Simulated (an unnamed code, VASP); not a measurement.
# Cross-check of SnH2 between VASP and the unnamed code

One calculation is typed for both programs; each brings its own data sets. How far apart do they land? The cell is generated by rule, not measured, and may not be a known phase. Of the first pair: The two relaxations start from unlike cells of this crystal (the structure described is the unnamed code's start), so only their ends are compared.

Main program and level: unnamed code; plane waves, with VASP 6.6.1 beside it; PBE.

### Step 1. The structure

Symmetry: P-3m1, No. 164, trigonal system. Conventional cell: a = 3.295 Å, b = 3.295 Å, c = 5.272 Å, α = 90.00°, β = 90.00°, γ = 120.00°. Nearest to Sn lie 6 H at 2.31 Å. Nearest to H lie 3 Sn at 2.31 Å. Farther neighbours are not listed.

### Step 2. The unnamed code: relaxation of cell and atoms, PBE, pair 1

Unnamed-code runs on norm-conserving files, of PseudoDojo where its log says so.

The relaxed volume is the usual yardstick between codes: in a stiff, nearly cubic crystal its relative difference is about their pressure difference at one cell divided by the bulk modulus.

Input file input.yaml:

```yaml
crystal:
  lattice:
    - [3.29508538, 0.0, 0.0]
    - [-1.64754269, 2.85362765, 0.0]
    - [0.0, 0.0, 5.27213661]
  atoms:
    - { symbol: Sn, position: [0.0, 0.0, 0.0] }
    - { symbol: H, position: [0.33333333, 0.66666667, 0.25] }
    - { symbol: H, position: [0.66666667, 0.33333333, 0.75] }
kpoints:
  mp_grid: { grid: [9, 9, 4] }
hamiltonian:
  xc: pbe
  pseudopotentials: { kind: nc, accuracy: standard }
scf:
  occupations: { method: gaussian, width: 0.1 }
output:
  forces: true
  stress: true
  eigenvalues: true
basis:
  ecutwfc: 870.764
relax:
  adjacent_minimum: "off"
  f_tol: 0.05
  max_steps: 80
  cell: { stress_tol: 0.5 }
```

On the command line:

```console
$ dft run input.yaml --threads 4 --pin off --max-ram 8192MiB --backend cpu --events-out ev --progress --plain --runs-dir out
```

Numbers of over 12 decimals in the logs are rounded to 6 here.

Log:

```text
Warning: basis.ecutwfc = 870.764 eV is below the records' recommended 979.609905 eV, and the density's cutoff is lower with it unless basis.ecutrho_ratio is high enough to keep the records' density cutoff: compare with a run at a higher cutoff
The last accepted step is kept in <dir> (removed where the run ends without a failure and the disk answers)
Engine: dft, aarch64-unknown-linux-gnu
Pseudopotentials: kind: nc
Pseudopotential: Sn, nc, valence charge 14, recommended cutoff 979.609905 eV (normal), Sn.nc.paw (PseudoDojo's, or run here from an input of PseudoDojo's; its table is named by hamiltonian.pseudopotentials.accuracy)
Pseudopotential: H, nc, valence charge 1, recommended cutoff 979.609905 eV (normal), H.nc.paw (PseudoDojo's, or run here from an input of PseudoDojo's; its table is named by hamiltonian.pseudopotentials.accuracy)
Functional definition: PBE
  parameter kappa = 0.804
  parameter beta = 0.066725
  exchange = pbe_x(kappa = kappa, mu = beta*pi^2/3)
  correlation = pbe_c(beta = beta)
Crystal: 3 atoms, lattice volume = 49.574 Å³
Basis set: ecut = 870.764 eV, 2863 PW (Γ), exchange–correlation on 64×64×108 points (8 copies of the dense FFT grid, shifted against one another)
Bands: 12, of which v1, the nominal top of the filled ones, is band 8 counted from 1 (7 counted from 0)
Symmetry: 12 space group operations
Space group: P-3m1 (ITA 164), of the structure as read, at distance tolerance 3.7e-5 Å
k-points: 43 of 324
Non-local potential: Sn, projectors of the file, l = 0: 2, l = 1: 2, l = 2: 2, l = 3: 2
Non-local potential: H, projectors of the file, l = 0: 2, l = 1: 1
Initial density: superposition of atomic densities (chi_scale 0.1, normalization cell, long waves kept (reshape's long-wave potential 0.02 eV rms))
Initial wavefunctions: pseudopotential atomic-orbital guess
Functional: x = pbe(κ = 0.804, μ = 0.219515), c = pbe(β = 0.066725)
SCF iter   1: F=—  HF=-2174.916818 eV  |F-HF|=—  |Δ(HF+E_count)|=         —  Δρ=3.83e-2  dr2=8.72e-1  ethr=3.10e-3  ⟨swp⟩=4.9  Hψ=2875  notcnv=0
preconditioner: auto → LDOS  [insulator: Δε(μ)=0.105 eV  Ē_g=8.969 eV  σ=0.100 eV  W_gap=0.54  n_scr=8 (ndim 8)  ℏωp=12.9 eV  f_vac=0.012  D(μ)=1.03/eV (n_scr^D=2)  ε∞_Penn≈3.1  β→1.0]
SCF iter   2: F=—  HF=-2174.653133 eV  |F-HF|=—  |Δ(HF+E_count)|=   2.64e-1  Δρ=7.72e-3  dr2=3.00e-2  ethr=3.10e-3  ⟨swp⟩=2.6  Hψ=1113  notcnv=0  defer=3
SCF iter   3: F=—  HF=-2174.652297 eV  |F-HF|=—  |Δ(HF+E_count)|=   8.37e-4  Δρ=1.09e-3  dr2=4.99e-4  ethr=1.88e-4  ⟨swp⟩=2.0  Hψ=773  notcnv=0  defer=3
SCF iter   4: F=—  HF=-2174.652546 eV  |F-HF|=—  |Δ(HF+E_count)|=   2.50e-4  Δρ=2.82e-4  dr2=3.51e-5  ethr=3.12e-6  ⟨swp⟩=2.9  Hψ=850  notcnv=0  defer=3
SCF iter   5: F=—  HF=-2174.652549 eV  |F-HF|=—  |Δ(HF+E_count)|=   2.56e-6  Δρ=6.07e-5  dr2=1.61e-6  ethr=2.19e-7  ⟨swp⟩=2.8  Hψ=844  notcnv=0  defer=3
SCF iter   6: F=-2174.652549 eV  HF=-2174.652549 eV  |F-HF|=5.12e-8  |Δ(HF+E_count)|=   6.46e-7  Δρ=1.70e-5  dr2=9.45e-8  ethr=6.25e-10  ⟨swp⟩=6.9  Hψ=2679  notcnv=0
SCF 1 converged in 6 iterations: F = -2174.652549 eV  dr2 = 9.45e-8
relax step   1: F+E_penalty+E_count = -2174.65254941 eV  Δ(F+E_penalty+E_count) = +0.000e0 eV  max|allowed force component| = 6.051e-1 eV/Å  Δτ_max = 0.0000 Å  P = +1.164 GPa  Ω = 49.574 Å³  (6 SCF iters, dr2 threshold 1.00e-7 eV, accepted)
[...]
relax step  16: F+E_penalty+E_count = -2175.57787970 eV  Δ(F+E_penalty+E_count) = +1.350e-3 eV  max|allowed force component| = 2.414e-3 eV/Å  Δτ_max = 0.0307 Å  P = -0.542 GPa  Ω = 36.867 Å³  energy of the carried Pulay correction = -6.929e-3 eV  (4 SCF iters, dr2 threshold 3.00e-7 eV, accepted)
[...]
relax step  17: F+E_penalty+E_count = -2175.58085557 eV  Δ(F+E_penalty+E_count) = -2.976e-3 eV  max|allowed force component| = 5.319e-4 eV/Å  Δτ_max = 0.0026 Å  P = +0.152 GPa  Ω = 36.485 Å³  energy of the carried Pulay correction = -4.384e-3 eV  (4 SCF iters, dr2 threshold 3.00e-7 eV, accepted)
[...]
relax step  18: F+E_penalty+E_count = -2175.59068480 eV  Δ(F+E_penalty+E_count) = -9.829e-3 eV  max|allowed force component| = 8.155e-4 eV/Å  Δτ_max = 0.0000 Å  P = +0.710 GPa  Ω = 36.485 Å³  stress off target by 1.11e0 GPa  SCF on the basis re-selected at this cell (its energy is not comparable with the rows above)  (4 SCF iters)
[...]
relax step  19: F+E_penalty+E_count = -2175.59050406 eV  Δ(F+E_penalty+E_count) = +1.807e-4 eV  max|allowed force component| = 4.636e-3 eV/Å  Δτ_max = 0.0080 Å  P = +0.144 GPa  Ω = 36.714 Å³  energy of the carried Pulay correction = -1.616e-3 eV  (4 SCF iters, dr2 threshold 3.00e-7 eV, accepted)
[...]
relax step  20: F+E_penalty+E_count = -2175.59213923 eV  Δ(F+E_penalty+E_count) = -1.635e-3 eV  max|allowed force component| = 4.703e-3 eV/Å  Δτ_max = 0.0000 Å  P = +0.164 GPa  Ω = 36.714 Å³  stress off target by 2.59e-1 GPa  SCF on the basis re-selected at this cell (its energy is not comparable with the rows above)  (3 SCF iters)
basis re-selected at this cell: Δ(F+E_penalty+E_count) = -1.635e-3 eV, ΔP = +0.021 GPa vs the last step (what re-selecting the basis moved, of the pressure what is left beyond the Pulay correction that the steps carried, after the strain that the cell walked since its last selection, with what the two solves' SCF thresholds leave and, on support functions, any second-order correction that the steps lacked; it is no m [...]
SCF converged after 3 iterations
Free energy (F): -2175.592139 eV
Harris-Foulkes:  -2175.592139 eV  (|F-HF|=7.84e-10)
Internal energy: -2175.590235 eV  (E = F + TS)
E sigma→0 (E₀):  -2175.591187 eV
Entropy (-TS):   -0.001904 eV (-0.635 meV/atom)
Fermi energy:    8.118854 eV
--- Per-component energies (eV) ---
  E_band       = -113.157170
  E_kinetic    = 1308.920594
  E_local      = -1011.119014  (includes V_loc(G=0)·N_el)
  E_nonlocal   = -1074.210182
  E_hartree    = 514.549186
  E_xc         = -619.154916
  E_vxc        = -365.846190  (∫ρ·V_xc dr)
  E_ewald      = -1294.575903
  E_smearing   = -0.001904  (= −TS)
  E_closure    = -0.000000  (closes the sum)
  Σ components = -2175.592139   (vs F -2175.592139, Δ=0.00e0)
--- Forces (eV/Å), atoms counted from 1 ---
  atom   1  Sn     0.00000000    -0.00000000     0.00000000
  atom   2  H     -0.00000000    -0.00000000    -0.00470332
  atom   3  H      0.00000000     0.00000000     0.00470332
  max |Σ_I F_I| component: 1.16e-18 eV/Å
--- Stress (GPa, compression-positive) ---
        0.258908      -0.000000       0.000000
       -0.000000       0.258908      -0.000000
        0.000000      -0.000000      -0.024610
  P = ⅓ Tr σ = 0.1644 GPa (1.644 kbar)
--- Band table (eV; the first three rows and the last of 43) ---
  k-point 0: bands = [... 4 lower, -13.3019, -3.1119, 7.3731, 11.0913, 11.7699, 11.7699, 14.4916, 16.2019]
  k-point 1: bands = [... 4 lower, -13.3421, -2.2577, 5.4194, 11.0076, 12.1470, 12.6646, 12.6646, 16.9791]
  k-point 2: bands = [... 4 lower, -13.2962, -0.6541, 2.5500, 10.9356, 12.8215, 13.9848, 13.9848, 18.0511]
  k-point 42: bands = [... 4 lower, -13.2371, 3.9858, 4.1212, 4.1212, 6.5146, 10.2318, 10.2318, 19.1470]
--- Relaxed structure (17 steps of the walk, 16 accepted, 3 SCFs on fresh bases) ---
  F+E_penalty+E_count = -2175.59213923 eV   max|allowed force component| = 4.703e-3 eV/Å   (the final SCF, on the basis selected at the relaxed cell)
  cell:  # Å, volume = 36.7142 Å³
    - [3.665291, 0, -7.050737143909271e-17]
    - [-1.832646, 3.174236, 3.5253685719546356e-17]
    - [-1.128117942804844e-16, 0, 3.155629]
  atoms:
    - { symbol: Sn, position: [0, 0, -3.5097188191195114e-18] }
    - { symbol: H, position: [0.333333, 0.666667, 0.210042] }
    - { symbol: H, position: [0.666667, 0.333333, 0.789958] }
```

Elapsed: 17 s, on 4 threads of Arm Neoverse V2, shared host; peak memory 0.39 GiB.

### Step 3. VASP: relaxation of cell and atoms, PBE, pair 1

Its own start cell and the same functional, mesh and smearing now go to VASP, with its own data sets.

Lines of VASP's logs that name or quote its potential files are left out.

Input file INCAR:

```
SYSTEM = SnH2
PREC = Accurate
ENCUT = 500
EDIFF = 1E-07
NELM = 120
ISMEAR = 0
SIGMA = 0.1
LREAL = .FALSE.
ALGO = Normal
GGA = PE
NBANDS = 14
LORBIT = 11
LWAVE = .FALSE.
LCHARG = .FALSE.
ISIF = 3
IBRION = 2
NSW = 80
EDIFFG = -0.005
LASPH = .TRUE.
GGA_COMPAT = .FALSE.
NELMIN = 4
KPAR = 2
```

Input file POSCAR:

```
SnH2
1.0
    3.6661126236     -0.0000000465      0.0000000000
   -1.8330569083      3.1749475574      0.0000000000
    0.0000000000      0.0000000000      3.1582681092
Sn H
1 2
Direct
    0.0000000000      0.0000000000      0.0000000000
    0.3333333333      0.6666666667      0.2098756682
    0.6666666667      0.3333333333      0.7901243319
```

Input file KPOINTS:

```
Automatic mesh
0
Gamma
9 9 4
0 0 0
```

Potentials, in the order of the species: Sn_d and H (PBE family, release 64).

On the command line:

```console
$ mpirun -np 2 vasp_std
```

Log:

```text
[banner, memory and clock lines left out]
running    2 mpi-ranks, on    1 nodes
 distrk:  each k-point on    1 cores,    2 groups
 distr:  one band on    1 cores,    1 groups

 POSCAR found type information on POSCAR SnH
 POSCAR found :  2 types and       3 ions
 LDA part: xc-table for (Slater+PW92), standard interpolation
 POSCAR, INCAR and KPOINTS ok, starting setup
 FFT: planning ... GRIDC
 FFT: planning ... GRID_SOFT
 FFT: planning ... GRID
 WAVECAR not read
 entering main loop
       N       E                     dE             d eps       ncg     rms          rms(c)
DAV:   1     0.885440539682E+02    0.88544E+02   -0.77138E+03  1234   0.150E+03
DAV:   2    -0.264234035723E+01   -0.91186E+02   -0.87139E+02  1318   0.344E+02
DAV:   3    -0.946963226686E+01   -0.68273E+01   -0.67974E+01  1474   0.806E+01
DAV:   4    -0.961643536064E+01   -0.14680E+00   -0.14678E+00  1440   0.126E+01
DAV:   5    -0.962162163366E+01   -0.51863E-02   -0.51861E-02  1630   0.230E+00    0.367E+00
DAV:   6    -0.928252670469E+01    0.33909E+00   -0.19314E-01  1674   0.550E+00    0.177E+00
DAV:   7    -0.921397248859E+01    0.68554E-01   -0.17020E-01  1650   0.333E+00    0.322E-01
DAV:   8    -0.921640486749E+01   -0.24324E-02   -0.27362E-02  1498   0.192E+00    0.125E-01
DAV:   9    -0.921672635790E+01   -0.32149E-03   -0.69724E-04  1686   0.331E-01    0.574E-02
DAV:  10    -0.921680115305E+01   -0.74795E-04   -0.16292E-04  1432   0.125E-01    0.209E-02
DAV:  11    -0.921680446103E+01   -0.33080E-05   -0.92545E-06  1638   0.337E-02    0.877E-03
DAV:  12    -0.921680361380E+01    0.84723E-06   -0.17599E-06  1372   0.999E-03    0.149E-03
DAV:  13    -0.921680358916E+01    0.24637E-07   -0.14406E-07  1436   0.340E-03
   1 F= -.92168036E+01 E0= -.92158513E+01  d E =-.921680E+01
[...]
2 F= -.92168520E+01 E0= -.92158997E+01  d E =-.483896E-04
[...]
3 F= -.92168875E+01 E0= -.92159353E+01  d E =-.839503E-04
 curvature:  -1.43 expect dE=-0.300E-04 dE for cont linesearch -0.184E-08
 trial: gam= 0.35165 g(F)=  0.391E-05 g(S)=  0.171E-04 ort = 0.275E-06 (trialstep = 0.137E+01)
 search vector abs. value=  0.285E-04
 bond charge predicted
       N       E                     dE             d eps       ncg     rms          rms(c)
DAV:   1    -0.921714048215E+01   -0.25304E-03   -0.47921E-03  1504   0.119E+00    0.824E-02
DAV:   2    -0.921695700382E+01    0.18348E-03   -0.33771E-04  1474   0.332E-01    0.385E-02
DAV:   3    -0.921690831857E+01    0.48685E-04   -0.12362E-04  1638   0.196E-01    0.618E-03
DAV:   4    -0.921690831348E+01    0.50861E-08   -0.72560E-06  1520   0.375E-02    0.186E-03
DAV:   5    -0.921690855736E+01   -0.24387E-06   -0.41500E-07  1628   0.823E-03    0.859E-04
DAV:   6    -0.921690856814E+01   -0.10785E-07   -0.43030E-08   662   0.323E-03
   4 F= -.92169086E+01 E0= -.92159563E+01  d E =-.210287E-04
 trial-energy change:   -0.000021  1 .order   -0.000020   -0.000029   -0.000011
 step:   1.9587(harm=  2.2350)  dis= 0.00070  next Energy=    -9.216911 (dE=-0.235E-04)
 reached required accuracy - stopping structural energy minimisation
```

Hardware: 2 MPI ranks of Intel Xeon Platinum 8375C at 2.90GHz (Ice Lake), shared host.

OUTCAR, selected parts (step 3):

```text
ion  position               nearest neighbor table
   1  0.000  0.000  0.000-   3 2.22   2 2.22   3 2.22   2 2.22   3 2.22   2 2.22
   2  0.333  0.667  0.210-   1 2.22   1 2.22   1 2.22
   3  0.667  0.333  0.790-   1 2.22   1 2.22   1 2.22

  LATTYP: Found a hexagonal cell.
 ALAT       =     3.6661126236
 C/A-ratio  =     0.8614760193

 Subroutine GETGRP returns: Found 12 space group operations
 (whereof 12 operations were pure point group operations)

The static configuration has the point symmetry D_3d.

 Found     43 irreducible k-points:

   k-points           NKPTS =     43   k-points in BZ     NKDIM =     43   number of bands    NBANDS=     14

   dimension x,y,z NGX =    28 NGY =   28 NGZ =   24
   dimension x,y,z NGXF=    56 NGYF=   56 NGZF=   48

   ENCUT  =  500.0 eV  36.75 Ry    6.06 a.u.   6.68  6.68  5.76*2*pi/ulx,y,z

   NELECT =      16.0000    total number of electrons

 k-points in reciprocal lattice and weights: Automatic mesh
   0.00000000  0.00000000  0.00000000       0.003
   0.11111111  0.00000000  0.00000000       0.019
   0.22222222  0.00000000  0.00000000       0.019
   0.33333333  0.00000000  0.00000000       0.019
   0.44444444  0.00000000  0.00000000       0.019
   0.11111111  0.11111111  0.00000000       0.019
   0.22222222  0.11111111  0.00000000       0.037
   0.33333333  0.11111111  0.00000000       0.037
   0.44444444  0.11111111  0.00000000       0.019
[...]
0.33333333  0.22222222  0.50000000       0.037
   0.33333333  0.33333333  0.50000000       0.006

 average (electrostatic) potential at core
       1-101.3966       2 -30.6701       3 -30.6701

 E-fermi :   5.6885

 k-point     1 :       0.0000    0.0000    0.0000
  band No.  band energies     occupation
    ...
      3     -15.7746      2.00000
      4     -15.6960      2.00000
      5     -15.6960      2.00000
      6      -5.5175      2.00000
      7       4.9795      2.00000
      8       8.6438      0.00000
      9       9.3269      0.00000
     10       9.3269      0.00000
     11      12.1153      0.00000
     12      13.7645      0.00000
    ...

 k-point     2 :       0.1111    0.0000    0.0000
  band No.  band energies     occupation
    ...
      3     -15.7667      2.00000
      4     -15.6992      2.00000
      5     -15.6967      2.00000
      6      -5.3322      2.00000
      7       4.8014      2.00000
      8       6.6356      0.00000
      9       8.8519      0.00000
     10      10.7447      0.00000
     11      12.0083      0.00000
     12      14.0233      0.00000
    ...

 k-point     3 :       0.2222    0.0000    0.0000
  band No.  band energies     occupation
    ...
      4     -15.7069      2.00000
      5     -15.6984      2.00000
      6      -4.7756      2.00000
      7       3.4688      2.00000
      8       5.3322      2.00000
      9       7.9987      0.00000
     10      11.0725      0.00000
     11      13.2972      0.00000
     12      14.4935      0.00000
     13      16.4087      0.00000
    ...

  Total       -0.0051391     -0.0051391     -0.0056101      0.0000000      0.0000000     -0.0000000
  in kB       -0.2241703     -0.2241704     -0.2447139      0.0000000      0.0000000     -0.0000000
  external PRESSURE =      -0.2310182 kB  Pullay stress =       0.0000000 kB

  energy-cutoff  :      500.00
  volume of cell :       36.73
      direct lattice vectors                 reciprocal lattice vectors
     3.669902996 -0.000000047 -0.000000000     0.272486768  0.157320316 -0.000000000
    -1.834952096  3.178230119  0.000000000     0.000000004  0.314640529  0.000000000
     0.000000000 -0.000000000  3.149048625     0.000000000 -0.000000000  0.317556227

 POSITION                                       TOTAL-FORCE (eV/Angst)
 -----------------------------------------------------------------------------------
      0.00000      0.00000      0.00000         0.000000     -0.000000      0.000000
     -0.00000      2.11882      0.65999        -0.000000      0.000000     -0.004780
      1.83495      1.05941      2.48905         0.000000     -0.000000      0.004780
 -----------------------------------------------------------------------------------
    total drift:                               -0.000000     -0.000000     -0.000000

  FREE ENERGIE OF THE ION-ELECTRON SYSTEM (eV)
  ---------------------------------------------------
  free  energy   TOTEN  =        -9.2169085681 eV

  energy  without entropy=       -9.2150040419  energy(sigma->0) =       -9.21595630

 reached required accuracy - stopping structural energy minimisation

 total charge
# of ion       s       p       d       tot
------------------------------------------
    1        1.284   0.819  10.019  12.122
    2        0.491   0.008   0.000   0.498
    3        0.491   0.008   0.000   0.498
--------------------------------------------------
tot          2.265   0.835  10.019  13.119

[... 3 further parts left out ...]
```

The run keeps the 12 symmetry operations of its start, so it cannot find a distortion of lower symmetry.

### Step 4. Differences

Known differences besides the potentials themselves: the cutoff is 870.764 eV in the unnamed code and 500 eV in VASP; the unnamed code adds a Pulay correction to the stress that steers its cell, VASP none; the unnamed code's log warns that its cutoff lies below the recommended one. Total energies have different zeros and are not compared.

Compared:

```csv
quantity,unnamed code,VASP,difference
volume (Å³),36.71,36.73,-0.04 %
"edge a after relaxation, in the typed setting (Å)",3.665,3.670,-0.13 %
"edge c after relaxation, in the typed setting (Å)",3.156,3.149,+0.21 %
```

(Continued in part 2 of 2.)

[Lines on the potential files, build, host, timing and source positions are cut from VASP's logs without a mark.]

[Logs are printed without paths, hosts, clocks, repeated set-up lines and the standing remarks that a program may print on its own settings, such as how far it seeks lower states.]

[Hosts, paths, dates, database ids (printed as entryN), source tags and the programs' standing remarks are cut or masked in the printed files.]

[VASP runs that did not converge can be left out without a line of their own.]
